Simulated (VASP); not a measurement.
These are PBEsol GGA, VASP's PBE PAW potentials (set 64) (plane waves; VASP) values and carry that method's errors.

The input files of a VASP run:

**POSCAR**
```
KBr
1.0
  0.0000000000   2.8339283601   2.8339283601
  2.8339283601   0.0000000000   2.8339283601
  2.8339283601   2.8339283601   0.0000000000
K Br
1 1
Cart
  2.8339283601   0.0000000000   2.8339283601
  2.8339283601   2.8339283601   2.8339283601
```

### INCAR
```
! general
SYSTEM  = KBr
PREC    = Accurate
ENCUT   = 500
LREAL   = F
LASPH   = T

! electronic loop
EDIFF   = 1E-6
NELM    = 100
ALGO    = Normal
LMAXMIX = 4

! smearing
ISMEAR  = 0
SIGMA   = 0.05

! functional
GGA     = PS

! ions
IBRION  = 2
NSW     = 40
ISIF    = 3
EDIFFG  = -0.02
PSTRESS = 200

! output
LWAVE   = F
LCHARG  = F
```

File KPOINTS:
```
Automatic mesh
0
Gamma
8 8 8
0 0 0
```

POTCAR, in this order: K_sv Br (PBE.64 set). Program: vasp_std.

What VASP printed:

OUTCAR:
```
 ion  position               nearest neighbor table
   1  0.000  0.000  0.000-   2 2.83   2 2.83   2 2.83   2 2.83   2 2.83   2 2.83
   2  0.500  0.500  0.500-   1 2.83   1 2.83   1 2.83   1 2.83   1 2.83   1 2.83
  LATTYP: Found a face centered cubic cell.
 ALAT       =     5.6678567202
 Subroutine PRICEL returns:
 Original cell was already a primitive cell.
 Subroutine GETGRP returns: Found 48 space group operations
The static configuration has the point symmetry O_h .
The dynamic configuration has the point symmetry O_h .
 Subroutine INISYM returns: Found 48 space group operations
 Subroutine IBZKPT returns following result:
 Found     29 irreducible k-points:

 Following reciprocal coordinates:
            Coordinates               Weight
  0.000000  0.000000  0.000000      1.000000
  0.125000  0.000000  0.000000      8.000000
  0.250000  0.000000  0.000000      8.000000
  0.375000  0.000000  0.000000      8.000000
  0.500000  0.000000  0.000000      4.000000
  0.125000  0.125000  0.000000      6.000000
  0.250000  0.125000  0.000000     24.000000
  0.375000  0.125000  0.000000     24.000000
  0.500000  0.125000  0.000000     24.000000
 -0.375000  0.125000  0.000000     24.000000
 -0.250000  0.125000  0.000000     24.000000
 -0.125000  0.125000  0.000000     12.000000
  0.250000  0.250000  0.000000      6.000000
  0.375000  0.250000  0.000000     24.000000
  0.500000  0.250000  0.000000     24.000000
 -0.375000  0.250000  0.000000     24.000000
 -0.250000  0.250000  0.000000     12.000000
  0.375000  0.375000  0.000000      6.000000
  0.500000  0.375000  0.000000     24.000000
 -0.375000  0.375000  0.000000     12.000000
  0.500000  0.500000  0.000000      3.000000
  0.375000  0.250000  0.125000     24.000000
  0.500000  0.250000  0.125000     48.000000
 -0.375000  0.250000  0.125000     24.000000
  0.500000  0.375000  0.125000     24.000000
 -0.375000  0.375000  0.125000     48.000000
 -0.250000  0.375000  0.125000     24.000000
 -0.375000  0.500000  0.125000     12.000000
 -0.250000  0.500000  0.250000      6.000000
   k-points           NKPTS =     29   k-points in BZ     NKDIM =     29   number of bands    NBANDS=     12
   number of dos      NEDOS =    301   number of ions     NIONS =      2
   total plane-waves  NPLWV =  27000
   dimension x,y,z NGX =    30 NGY =   30 NGZ =   30
   dimension x,y,z NGXF=    60 NGYF=   60 NGZF=   60
   ions per type =               1   1
   PREC   = accura    normal or accurate (medium, high low for compatibility)
   ISTART =      0    job   : 0-new  1-cont  2-samecut
   ICHARG =      2    charge: 1-file 2-atom 10-const
   ISPIN  =      1    spin polarized calculation?
   LNONCOLLINEAR =      F non collinear calculations
   LSORBIT =      F    spin-orbit coupling
   INIWAV =      1    electr: 0-lowe 1-rand  2-diag
   ENCUT  =  500.0 eV  36.75 Ry    6.06 a.u.   7.31  7.31  7.31*2*pi/ulx,y,z
   NELM   =    100;   NELMIN=  2; NELMDL= -5     # of ELM steps
   EDIFF  = 0.1E-05   stopping-criterion for ELM
   LREAL  =      F    real-space projection
   NLSPLINE    = F    spline interpolate recip. space projectors
   LMAXMIX     =    4 max onsite mixed and CHGCAR
   VOSKOWN=      0    Vosko Wilk Nusair interpolation
   EDIFFG = -.2E-01   stopping-criterion for IOM
   NSW    =     40    number of steps for IOM
   NBLOCK =      1;   KBLOCK =     40    inner block; outer block
   IBRION =      2    ionic relax: 0-MD 1-quasi-New 2-CG
   NFREE  =      1    steps in history (QN), initial steepest desc. (CG)
   ISIF   =      3    stress and relaxation
   ISYM   =      2    0-nonsym 1-usesym 2-fastsym
   TEIN   =    0.0    initial temperature
   TEBEG  =    0.0;   TEEND  =   0.0 temperature during run
   SMASS  =  -3.00    Nose mass-parameter (am)
...
```

OSZICAR:
```
       N       E                     dE             d eps       ncg     rms          rms(c)
DAV:   1     0.105801474850E+03    0.10580E+03   -0.74927E+03   696   0.121E+03
DAV:   2    -0.485322133777E+00   -0.10629E+03   -0.99373E+02   880   0.292E+02
DAV:   3    -0.540436204407E+01   -0.49190E+01   -0.48941E+01   896   0.576E+01
DAV:   4    -0.559024140890E+01   -0.18588E+00   -0.18561E+00  1152   0.988E+00
DAV:   5    -0.559161762375E+01   -0.13762E-02   -0.13761E-02   872   0.100E+00    0.904E+00
DAV:   6    -0.545301407181E+01    0.13860E+00   -0.21922E-01   836   0.331E+00    0.622E+00
DAV:   7    -0.544286582976E+01    0.10148E-01   -0.16533E-01   880   0.282E+00    0.151E+00
DAV:   8    -0.544177716313E+01    0.10887E-02   -0.25261E-02   848   0.155E+00    0.245E-01
DAV:   9    -0.544186727492E+01   -0.90112E-04   -0.82836E-04   880   0.233E-01    0.136E-01
DAV:  10    -0.544198488403E+01   -0.11761E-03   -0.29773E-04   832   0.160E-01    0.106E-01
DAV:  11    -0.544197082450E+01    0.14060E-04   -0.67833E-05   888   0.816E-02    0.144E-02
DAV:  12    -0.544197122111E+01   -0.39662E-06   -0.40068E-06   912   0.172E-02
   1 F= 0.24022217E+00 E0= 0.24022217E+00  d E =0.240222E+00
```

### OUTCAR
```
------------------------ aborting loop because EDIFF is reached ----------------------------------------
  FORCE on cell =-STRESS in cart. coord.  units (eV):
  Direction    XX          YY          ZZ          XY          YZ          ZX
  --------------------------------------------------------------------------------------
  Total        5.6908807      5.6908807      5.6908807     -0.0000000      0.0000000     -0.0000000
  in kB      200.3057742    200.3057742    200.3057742     -0.0000000      0.0000000     -0.0000000
  external PRESSURE =       0.3057742 kB  Pullay stress =     200.0000000 kB
  volume of cell :       45.52
      direct lattice vectors                 reciprocal lattice vectors
     0.000000000  2.833928360  2.833928360    -0.176433536  0.176433536  0.176433536
     2.833928360  0.000000000  2.833928360     0.176433536 -0.176433536  0.176433536
     2.833928360  2.833928360  0.000000000     0.176433536  0.176433536 -0.176433536
  FREE ENERGIE OF THE ION-ELECTRON SYSTEM (eV)
  ---------------------------------------------------
  free  energy   TOTEN  =        -5.4419712211 eV

  energy  without entropy=       -5.4419712211  energy(sigma->0) =       -5.44197122
  enthalpy is  TOTEN    =         0.2402221746 eV   P V=        5.6821933957

 reached required accuracy - stopping structural energy minimisation
```
(Selected blocks of OUTCAR.)

The compound is KBr in the rock salt structure. It was relaxed first under an external pressure of 20 GPa.
